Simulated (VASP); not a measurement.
All values below come from HSE06 screened hybrid, VASP's PBE PAW potentials (set 64) (plane waves; VASP).

A VASP calculation is set up with these files.

### POSCAR
```
La36O53
1
   11.8208521095     0.0000000000     0.0000000000
   -5.9104260547    10.2371572038     0.0000000000
    0.0000000000     0.0000000000    12.3173448209
La O
36 53
Direct
  0.2220598241   0.1108072514   0.3769869509
  0.1117273674   0.2223998819   0.1238908134
  0.2220382678   0.1106108971   0.8767939011
  0.1114998531   0.2223645520   0.6237141894
  0.2171614313   0.4420111330   0.3757767517
  0.1117250618   0.5558015119   0.1236560946
  0.2224350520   0.4447766123   0.8744213076
  0.1112475284   0.5558964441   0.6236598530
  0.2220977180   0.7776146169   0.3769208222
  0.1109747018   0.8887940727   0.1241662279
  0.2221620214   0.7780007817   0.8766299320
  0.1112683874   0.8888170142   0.6241638949
  0.5551220335   0.1106447080   0.3761948326
  0.4440664473   0.2224430407   0.1239590120
  0.5551721482   0.1109180226   0.8766262289
  0.4441039560   0.2222653542   0.6236702108
  0.5582081388   0.4414281180   0.3760083336
  0.4443251984   0.5549051225   0.1146968730
  0.5556385096   0.4446022166   0.8744947772
  0.4443099589   0.5551725680   0.6178226448
  0.5577633131   0.7824488598   0.3758569554
  0.4440431929   0.8879321502   0.1237215848
  0.5551200464   0.7773652607   0.8742639484
  0.4442049560   0.8888543748   0.6237283217
  0.8890069872   0.1106812841   0.3761696929
  0.7777406150   0.2220767231   0.1239814561
  0.8889770062   0.1108430639   0.8765572861
  0.7777200511   0.2221012918   0.6244125392
  0.8891278347   0.4447166027   0.3760562843
  0.7773566977   0.5558974523   0.1238918490
  0.8890177595   0.4446973697   0.8766741195
  0.7781770688   0.5561895050   0.6237343740
  0.8887573111   0.7779242596   0.3769934103
  0.7769182224   0.8878842461   0.1238399398
  0.8894595952   0.7781057207   0.8767985665
  0.7777616522   0.8885067839   0.6237929823
  0.2220125236   0.1107856707   0.1772790719
  0.1107284057   0.2214254224   0.3224393999
  0.9999111920   0.0003060534   0.0001680016
  0.2219614776   0.1107442669   0.6775492781
  0.1111259812   0.2222021774   0.8230703807
  0.9997790336   0.9999437235   0.4995470010
  0.2268364586   0.4467379685   0.1813388620
  0.1105207320   0.5558008172   0.3220758231
  0.0009559712   0.3337316731   0.0007897726
  0.2226578356   0.4447870815   0.6767200171
  0.1108970398   0.5556355299   0.8230561219
  0.0021949158   0.3344772325   0.5003467646
  0.2221193397   0.7778301165   0.1770877379
  0.1110069352   0.8887210310   0.3231080210
  0.9998463344   0.6663025899   0.0003845271
  0.2222592733   0.7779616209   0.6774804421
  0.1112225526   0.8888677269   0.8232808149
  0.0000928035   0.6664979717   0.4999640521
  0.5554426764   0.1108239349   0.1770419778
  0.4438960845   0.2210889227   0.3226157649
  0.3337785616   0.0002577748   0.0001941196
  0.5558380589   0.1113273236   0.6771629383
  0.4443716023   0.2221257947   0.8229243873
  0.3333961634   0.9998238634   0.4998219214
  0.5532743833   0.4465137947   0.1817383273
  0.3327319933   0.3314884887   0.0013552042
  0.5556836341   0.4448355156   0.6766425771
  0.4443731749   0.5552891427   0.8218949831
  0.3326188307   0.3315911289   0.5001135165
  0.5525976738   0.7723693227   0.1815303150
  0.4440864020   0.8891984807   0.3222567408
  0.3322940070   0.6676661465   0.0006822172
  0.5550657751   0.7771026131   0.6764362683
  0.4444956535   0.8891043098   0.8228985631
  0.3323867472   0.6672597288   0.4986433952
  0.8888322104   0.1108153002   0.1769871816
  0.7778050730   0.2221588879   0.3232519394
  0.6658663452   0.9985083809   0.0010643075
  0.8887932590   0.1111877138   0.6772207042
  0.7777141426   0.2221319207   0.8233991639
  0.6655966674   0.9982486746   0.5005263089
  0.8887841326   0.4444213129   0.1769230059
  0.7786523513   0.5558537164   0.3224724124
  0.6658837892   0.3339138056   0.0009137710
  0.8887011575   0.4440927929   0.6771313542
  0.7781540353   0.5557796932   0.8230449018
  0.6657102529   0.3344335261   0.5002649758
  0.8888747400   0.7778719477   0.1771838817
  0.7782772159   0.8892778104   0.3222915476
  0.6682827767   0.6669878228   0.0012921363
  0.8894378433   0.7781980561   0.6777792392
  0.7776863509   0.8887711649   0.8231076023
  0.6693645148   0.6681646444   0.4997292978
```

File KPOINTS:
```
Automatic mesh
0
Gamma
1 1 1
0 0 0
```

INCAR:
```
! general
SYSTEM   = La36O53
PREC     = Normal
ENCUT    = 400   ! plane-wave cut-off (eV)
LREAL    = Auto
LASPH    = .True.
ISYM     = 0

! electronic loop
EDIFF    = 1E-5   ! SCF stop (eV)
NELM     = 50   ! most electronic steps
NELMIN   = 4
ALGO     = Normal   ! blocked Davidson
LMAXMIX  = 6   ! l cut-off of mixed one-centre charges

! smearing
ISMEAR   = 0
SIGMA    = 0.05

! functional
GGA      = PE   ! PBE
LHFCALC  = .True.
AEXX     = 0.25
HFSCREEN = 0.2   ! 1/Angstrom
PRECFOCK = Fast

! ions
ISIF     = 0

! output
LWAVE    = .False.
LCHARG   = .False.
```

POTCAR, in this order: La O (PBE.64 set). Program: vasp_gam. Read from the step before: WAVECAR.

Output of the run:

OSZICAR:
```
       N       E                     dE             d eps       ncg     rms          rms(c)
DAV:   1    -0.868909351145E+03   -0.86891E+03   -0.51755E+01  1400   0.269E+01    0.431E+00
DAV:   2    -0.868800776978E+03    0.10857E+00   -0.31864E+00  1488   0.548E+00    0.282E+00
DAV:   3    -0.868500225441E+03    0.30055E+00   -0.15153E+00  1520   0.321E+00    0.183E+00
DAV:   4    -0.868521501376E+03   -0.21276E-01   -0.31906E-01  1624   0.136E+00    0.134E+00
DAV:   5    -0.868509535490E+03    0.11966E-01   -0.66003E-02  1664   0.696E-01    0.626E-01
DAV:   6    -0.868509716295E+03   -0.18081E-03   -0.17442E-02  1608   0.321E-01    0.349E-01
DAV:   7    -0.868509362146E+03    0.35415E-03   -0.42179E-03  1696   0.196E-01    0.240E-01
DAV:   8    -0.868509352069E+03    0.10077E-04   -0.16334E-03  1712   0.109E-01    0.162E-01
DAV:   9    -0.868509368168E+03   -0.16099E-04   -0.42040E-04  1560   0.684E-02    0.103E-01
DAV:  10    -0.868509380655E+03   -0.12487E-04   -0.11120E-04  1048   0.354E-02    0.647E-02
DAV:  11    -0.868509394744E+03   -0.14090E-04   -0.52726E-05   928   0.249E-02    0.398E-02
DAV:  12    -0.868509404840E+03   -0.10096E-04   -0.14514E-05   664   0.190E-02    0.244E-02
DAV:  13    -0.868509411773E+03   -0.69328E-05   -0.10165E-05   608   0.163E-02
   1 F= -.86850941E+03 E0= -.86850941E+03  d E =-.629665E-17
```

File OUTCAR:
```
------------------------ aborting loop because EDIFF is reached ----------------------------------------
  volume of cell :     1490.55
      direct lattice vectors                 reciprocal lattice vectors
    11.820852110  0.000000000  0.000000000     0.084596270  0.048841684  0.000000000
    -5.910426055 10.237157204  0.000000000     0.000000000  0.097683369  0.000000000
     0.000000000  0.000000000 12.317344821     0.000000000  0.000000000  0.081186328
 POSITION                                       TOTAL-FORCE (eV/Angst)
 -----------------------------------------------------------------------------------
      1.97002      1.13435      4.64348        -0.009357      0.022998     -0.163015
      0.00623      2.27674      1.52601         0.013846      0.047265      0.171035
      1.97092      1.13234     10.79977        -0.006746      0.052320     -0.145717
      0.00375      2.27638      7.68250         0.002597      0.021486      0.124572
     -0.04544      4.52494      4.62857         0.033489      0.021360     -0.129343
     -1.96434      5.68983      1.52311         0.038258     -0.001737      0.184902
      0.00055      4.55325     10.77055        -0.006127     -0.031838     -0.175340
     -1.97054      5.69080      7.68183         0.027579     -0.033316      0.115272
     -1.97065      7.96056      4.64266         0.033877     -0.011172     -0.176171
     -3.94134      9.09872      1.52940         0.006048     -0.010591      0.176301
     -1.97217      7.96452     10.79775         0.019778     -0.020671     -0.116948
     -3.93800      9.09896      7.68804        -0.015648      0.013066      0.114302
      5.90806      1.13269      4.63372         0.007960     -0.001552     -0.158051
      3.93451      2.27718      1.52685        -0.011336      0.042378      0.167646
      5.90704      1.13549     10.79771        -0.014980      0.014348     -0.140348
      3.93600      2.27537      7.68196        -0.001990      0.041134      0.127706
      3.98947      4.51897      4.63142        -0.032103      0.043067     -0.131852
      1.97258      5.68065      1.41276         0.002811      0.012587      0.303757
      3.94033      4.55146     10.77145         0.016423     -0.013739     -0.181209
      1.97082      5.68339      7.60993         0.012644      0.008172      0.087097
      1.96863      8.01005      4.62956        -0.008325     -0.042253     -0.125080
      0.00091      9.08990      1.52392         0.026181     -0.031078      0.188767
      1.96743      7.95801     10.76861         0.015455      0.007838     -0.169292
     -0.00263      9.09934      7.68268         0.044087     -0.016728      0.098356
      9.85465      1.13306      4.63341         0.001554      0.013461     -0.153561
      7.88099      2.27343      1.52712        -0.003469      0.001277      0.152761
      9.85334      1.13472     10.79686         0.022567      0.007618     -0.136737
      7.88060      2.27369      7.69110         0.000478      0.007995      0.133344
      7.88178      4.55263      4.63201        -0.012280      0.000524     -0.149098
      5.90343      5.69081      1.52602        -0.045466     -0.013727      0.176951
      7.88060      4.55244     10.79830        -0.006796      0.005208     -0.146115
      5.91140      5.69380      7.68275        -0.040335     -0.027616      0.111529
      5.90800      7.96373      4.64356        -0.019227     -0.031414     -0.164406
      3.93606      9.08941      1.52538        -0.023912     -0.034049      0.175170
      5.91523      7.96559     10.79983        -0.032443     -0.026322     -0.135831
      3.94235      9.09578      7.68347        -0.027303     -0.024549      0.108520
      1.96959      1.13413      2.18361         0.005408     -0.005757     -0.041113
      0.00019      2.26677      3.97160        -0.026621     -0.041680      0.018640
     11.81799      0.00313      0.00207         0.003945     -0.007996     -0.021290
      1.96923      1.13371      8.34561         0.007497     -0.027729     -0.009131
      0.00029      2.27472     10.13804         0.002105      0.009335      0.026089
      5.90815     10.23658      6.15309        -0.007110      0.002969      0.017293
      0.04099      4.57333      2.23361        -0.102568     -0.049932     -0.111238
     -1.97857      5.68982      3.96712        -0.048242     -0.005318      0.024142
     -1.96120      3.41646      0.00973         0.025910      0.011477      0.002922
      0.00312      4.55336      8.33539        -0.022539      0.004504     -0.034426
     -1.97315      5.68813     10.13787         0.005579     -0.004455      0.016814
     -1.95096      3.42410      6.16294        -0.030507     -0.025187      0.015977
     -1.97167      7.96277      2.18125         0.000025     -0.005061     -0.041501
     -3.94052      9.09798      3.97983         0.000447      0.004271      0.038765
      7.88090      6.82104      0.00474        -0.004214      0.008208     -0.024973
     -1.97079      7.96412      8.34476        -0.013439     -0.000682     -0.002685
     -3.93884      9.09948     10.14063         0.005084     -0.002262      0.041265
     -3.93819      6.82304      6.15823         0.001236      0.001822      0.021137
      5.91079      1.13452      2.18069        -0.005189      0.000324     -0.028086
      3.94050      2.26332      3.97377         0.034564     -0.032002      0.012152
      3.94402      0.00264      0.00239        -0.008185     -0.001318     -0.023797
      5.91249      1.13968      8.34085        -0.000648     -0.011718     -0.019170
      3.93999      2.27394     10.13624         0.008580      0.007064      0.025797
     -1.96836     10.23535      6.15648        -0.001307      0.003914      0.020147
      3.90109      4.57103      2.23853         0.085172     -0.056964     -0.108305
      1.97394      3.39350      0.01669        -0.011243     -0.009833     -0.030098
      3.93949      4.55385      8.33444         0.004756     -0.013352     -0.035325
      1.97087      5.68458     10.12356         0.000543      0.008125      0.081656
      1.97199      3.39455      6.16007        -0.009263     -0.123983      0.066210
      1.96714      7.90687      2.23597         0.003193      0.127192     -0.111650
     -0.00606      9.10286      3.96935        -0.023540      0.048132      0.025757
     -0.01819      6.83500      0.00840         0.004765     -0.004060     -0.034898
      1.96834      7.95532      8.33190        -0.009605      0.022710     -0.021962
     -0.00067      9.10190     10.13593         0.007581     -0.003718      0.023089
     -0.01469      6.83084      6.14196        -0.103541      0.053964      0.095487
      9.85179      1.13443      2.18001        -0.000885      0.003501     -0.025233
      7.88127      2.27428      3.98161        -0.005201     -0.001239      0.050460
      1.96950     10.22189      0.01311         0.007708     -0.027134     -0.005412
      9.84913      1.13825      8.34156        -0.004138      0.003362     -0.022391
      7.88035      2.27400     10.14209        -0.009328      0.001862      0.069593
      1.96784     10.21923      6.16516         0.009682      0.036044      0.009066
      7.87947      4.54961      2.17922         0.016138     -0.000372     -0.030774
      5.91900      5.69036      3.97200         0.044340     -0.004191      0.018284
      5.89774      3.41833      0.01126        -0.016596      0.006883     -0.006798
      7.88043      4.54625      8.34046         0.016064      0.004819     -0.015683
      5.91355      5.68960     10.13773        -0.006878     -0.011518      0.027695
      5.89262      3.42365      6.16194         0.031909     -0.027404      0.012269
      5.90970      7.96320      2.18243         0.007326      0.008081     -0.042065
      3.94389      9.10368      3.96978         0.018207      0.035811      0.015932
      3.95749      6.82806      0.01592        -0.002205      0.017745     -0.037467
      5.91443      7.96654      8.34844         0.026437      0.008874     -0.008922
      3.93990      9.09849     10.13850        -0.010250     -0.008885      0.026227
      3.96332      6.84011      6.15534         0.091255      0.061009      0.071654
 -----------------------------------------------------------------------------------
    total drift:                               -0.033561      0.020219      0.039129
  FREE ENERGIE OF THE ION-ELECTRON SYSTEM (eV)
  ---------------------------------------------------
  free  energy   TOTEN  =      -868.5094117730 eV

  energy  without entropy=     -868.5094117730  energy(sigma->0) =     -868.50941177

  exchange ACFDT corr.  =         0.00000000  see jH, gK, PRB 81, 115126
```
(Selected blocks of OUTCAR.)

This is a single-point run at fixed ions: the electronic loop converged, but the ions were not relaxed with HSE06, and forces of up to 0.30 eV/Å remain.  The supercell is sampled at Γ alone, which is coarse: total energies, pressure and levels can be off, energies of defects by several tenths of an eV.

The cell is a supercell of trigonal La2O3 (P-3m1) with one neutral oxygen vacancy. The cell's shape comes from a PBE relaxation. The run is not spin-polarised, so no state with unpaired spins was tried.
